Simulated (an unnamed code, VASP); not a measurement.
# TcSe2: VASP and the unnamed code over several settings

```
Tc Se
1.0
     1.92842    1.11337    5.83034
    -1.92842    1.11337    5.83034
     0.00000   -2.22675    5.83034
Tc Se
1 2
Direct
  0.00000 0.00000 0.00000
  0.25200 0.25200 0.25200
  0.74800 0.74800 0.74800
```

The cell was built by a generator and needn't be a form met in nature.

Single points on this cell with VASP 6.6.1 and the unnamed code. Each row is one pair of runs. Alike in all rows: k mesh: 6 × 6 × 6; smearing: gaussian, width 0.05 eV; VASP's potentials, cutoff: VASP PAW PBE potentials, release 64 (Tc_pv, Se), 520 eV; the unnamed code's potentials, cutoff: unnamed-code PAW earlier set, 500 eV.

| level | spin | gap on the k mesh at the Fermi level (eV), VASP | gap on the k mesh at the Fermi level (eV), the unnamed code | pressure (GPa), VASP | pressure (GPa), the unnamed code | largest component of the traceless stress (GPa), VASP | largest component of the traceless stress (GPa), the unnamed code |
| --- | --- | --- | --- | --- | --- | --- | --- |
| PBEsol+U (Tc d U = 3 eV) | collinear, ferromagnetic start | none | 0.06 | -6.2 | -5.6 | 3.19 | 2.85 |
| PBEsol+U (Tc d U = 5 eV) | collinear, ferromagnetic start | 0.19 | 0.08 | -4.2 | -3.3 | 2.75 | 2.07 |
| r2SCAN+U (Tc d U = 7 eV) | collinear, zero start | none | none | -9.7 | 3.0 | 5.40 | 0.81 |

Gap on the k mesh at the fermi level (eV): the two programs differ by at most 0.109; pressure (GPa): the two programs differ by at most 12.77; largest component of the traceless stress (GPa): the two programs differ by at most 4.586.

A gap of «none» marks a metal or a gap that the smearing closes.

In some rows the two programs ended in different magnetic states.

Caveats: the PAW data sets were made with another functional, which shifts forces and pressure a little (VASP); the magnetic or orbital state may not be the lowest (unnamed code); the PAW data sets come from PBE, with cores solved anew for the run's functional, which leaves a small shift of forces and pressure (unnamed code).

Wall times: PBEsol+U single point in the unnamed code (2 runs), 9.5 to 9.7 s each on 2 threads; r2SCAN+U single point in the unnamed code, 3 min on 2 threads. They ran on Intel Xeon Platinum 8259CL (Skylake/Cascade Lake) or Intel Xeon Platinum 8559C (Emerald Rapids). The times give a sense of scale, and aren't a controlled comparison. The hosts were shared, so the times are rough. The unnamed code was a development build.
